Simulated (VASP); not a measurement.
VASP runs on LiBr (space group Fm-3m) share one base input (PBE GGA, plane waves, VASP's PBE PAW potentials (set 64)) and change the settings named in each case.

File KPOINTS:
```
K-points
0
Gamma
10 10 10
```

**POSCAR**
```
LiBr
1
    0.0000000000     2.7599910000     2.7599910000
    2.7599910000     0.0000000000     2.7599910000
    2.7599910000     2.7599910000     0.0000000000
Li Br
1 1
Direct
  0.0000000000   0.0000000000   0.0000000000
  0.5000000000   0.5000000000   0.5000000000
```

INCAR:
```
# general
SYSTEM   =  LiBr
PREC     =  Accurate
ENCUT    =  400
LREAL    =  .False.
LASPH    =  .True.

# electronic loop
EDIFF    =  1E-6
NELM     =  100
ALGO     =  Normal
LMAXMIX  =  4

# smearing
ISMEAR   =  -1
SIGMA    =  0.02

# functional
GGA      =  PE

# ions
ISIF     =  2

# output
LWAVE    =  .False.
LCHARG   =  .False.
```

POTCAR, in this order: Li_sv Br (PBE.64 set). Program: vasp_std.

| change | E(σ→0) (eV/atom) | pressure (GPa) | gap on the mesh (eV) |
|---|---|---|---|
| base run | -3.3456 | -0.92 | 5.02 |
| GGA = PS | -3.4865 | … | 4.84 |
| GGA_COMPAT = .FALSE., LNONCOLLINEAR = .TRUE., LSORBIT = .TRUE., MAGMOM = 0.0 0.0 0.0 0.0 0.0 0.0, program vasp_ncl | -3.3581 | -0.92 | 4.84 |
| KPOINTS 4×4×4 Γ-centred mesh | -3.3405 | -0.79 | 5.02 |

Task: What belongs in the gaps?

Result: 
- GGA = PS, pressure (GPa): -2.22

Energies of different potentials or functionals have different zeros.  At 400 eV the pressure can carry a Pulay error.

Left out are runs that ran out of time, are held back, or changed the cell or the kind of run, fixed moments of cells without a moment, rows past the twelfth, gaps on odd meshes, pressures of charged cells and columns that move by less than the noise.

The structure comes from a computed database's LiBr entry; how it stands against other phases isn't given here. The cell was not relaxed at this level, its lattice was scaled by up to 2.5 %.
